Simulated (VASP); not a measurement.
VASP runs on ReRh2 (space group Fd-3m) share one base input (PBE GGA, plane waves, VASP's PBE PAW potentials (set 64)) and change the settings named in each case.

INCAR:
```
SIGMA = 0.1   ! width (eV)
LASPH = .True.
LWAVE = .False.
LMAXMIX = 6   ! l cut-off of mixed one-centre charges
PREC = Accurate
EDIFF = 1E-6   ! SCF stop (eV)
SYSTEM = ReRh2
ALGO = Normal   ! blocked Davidson
ISMEAR = 0
NELM = 100
ENCUT = 300   ! plane-wave cut-off (eV)
GGA = PE   ! PBE
ISIF = 2
LREAL = .False.   ! projection in real space or not
LCHARG = .False.
```

### POSCAR
```
ReRh2
1
    0.0000000000     3.5873990000     3.5873990000
    3.5873990000     0.0000000000     3.5873990000
    3.5873990000     3.5873990000     0.0000000000
Rh Re
4 2
Direct
  0.1250000000   0.1250000000   0.1250000000
  0.6250000000   0.1250000000   0.1250000000
  0.1250000000   0.6250000000   0.1250000000
  0.1250000000   0.1250000000   0.6250000000
  0.7500000000   0.7500000000   0.7500000000
  0.5000000000   0.5000000000   0.5000000000
```

KPOINTS:
```
Automatic mesh
0
Gamma
6 6 6
0 0 0
```

POTCAR, in this order: Rh_pv Re (PBE.64 set). Program: vasp_std.

| change | E(σ→0) (eV/atom) | pressure (GPa) | −TS (eV) |
|---|---|---|---|
| base run | -8.5132 | -12.56 | -0.0379 |
| GGA removed, POTCAR Rh_pv Re (LDA.64 set) | -9.8160 | -25.94 | -0.0383 |
| GGA_COMPAT = .FALSE., LNONCOLLINEAR = .TRUE., LSORBIT = .TRUE., MAGMOM = 0.0 0.0 0.0 0.0 0.0 0.0 0.0 0.0 0.0 0.0 0.0 0.0 0.0 0.0 0.0 0.0 0.0 0.0, program vasp_ncl | -8.7239 | -11.74 | -0.0365 |
| KPOINTS 5×5×5 Γ-centred mesh | -8.5161 | [?] | [?] |

Task: Complete the blanks.

Result: 
- KPOINTS 5×5×5 Γ-centred mesh, pressure (GPa): -12.63
- KPOINTS 5×5×5 Γ-centred mesh, −TS (eV): -0.0417

Energies of different potentials or functionals have different zeros.  Unless said otherwise, spin-orbit coupling is left out, though it shifts the bands of the heavy elements here. At 300 eV the pressure can carry a Pulay error.

Left out are runs that ran out of time, are held back, or changed the cell or the kind of run, fixed moments of cells without a moment, rows past the twelfth, gaps on odd meshes, pressures of charged cells and columns that move by less than the noise.

The structure was generated: ReRh2 was put into an ordered model structure, which need not be its known phase. The cell was not relaxed at this level.
